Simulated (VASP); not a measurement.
Set up this calculation in VASP 6.6.1, as the native input.

| Property | Result |
| --- | --- |
| Task | single point |
| Functional | PBE |
| Potentials or basis | VASP PAW PBE potentials, release 64 (Pt, Ag) |
| Cutoff | 520 eV |
| k mesh | 18 × 18 × 1 |
| Occupations | gaussian, width 0.1 eV |
| Spin | no spin polarisation |
| Dipole correction | yes |
| Further INCAR settings | ALGO = Fast; EDIFF = 1e-06; NBANDS = 44 |

The structure of AgPt6 lies in POSCAR:

```
AgPt6
1.0
    2.7746870094      0.0000000000      0.0000000000
    1.3873435047      2.4029494377      0.0000000000
    0.0000000000      0.0000000000     30.5931347378
Pt Ag
6 1
Direct
    0.0000000000      0.0000000000      0.2708398143
    0.3333333333      0.3333333333      0.3475544451
    0.6666666667      0.6666666667      0.4233469976
    0.0000000000      0.0000000000      0.4990068185
    0.3333333333      0.3333333333      0.5750161020
    0.6666666667      0.6666666667      0.6523410763
    0.3333333333      0.3333333333      0.7318947462
```

The cell was built by a generator and needn't be a form met in nature.

One way to write it, as run:

INCAR

```
PREC     = Accurate       # precision mode
ENCUT    = 520            # plane-wave cutoff, eV
EDIFF    = 1E-6           # SCF threshold, eV
ISMEAR   = 0              # smearing method
SIGMA    = 0.1            # smearing width, eV
LREAL    = False          # projectors in reciprocal space
LASPH    = True           # aspherical terms in the spheres
NELM     = 100            # most SCF steps
ALGO     = Fast           # electronic algorithm
ISIF     = 2              # what is computed and relaxed
LWAVE    = False          # write WAVECAR
LCHARG   = True           # write CHGCAR
LDIPOL   = True         
IDIPOL   = 3            
DIPOL    = 0.5 0.5 0.500
GGA      = PE             # functional
LELF     = True           # ELF
LVHAR    = True         
LVACPOTAV= True         
NBANDS   = 44             # bands
```

KPOINTS

```
Automatic mesh
0
Gamma
  18 18 1
```

Potentials or basis: VASP PAW PBE potentials, release 64 (Pt, Ag).

Run with:

```console
$ cat potpaw_PBE.64/Pt/POTCAR potpaw_PBE.64/Ag/POTCAR > POTCAR
$ mpirun -np 1 vasp_std > vasp.out
```

It gave:

```yaml
Largest_force: 0.020 eV/Å
Band_gap_on_the_k_mesh: none (metal or under the smearing width)
Work_function_of_the_upper_face: 4.76 eV
Work_function_of_the_lower_face: 5.72 eV
```

Run time: 15 min on 1 thread of Intel(R) Xeon(R) Platinum 8488C (Sapphire Rapids), on a shared host, peak memory 0.54 GiB.
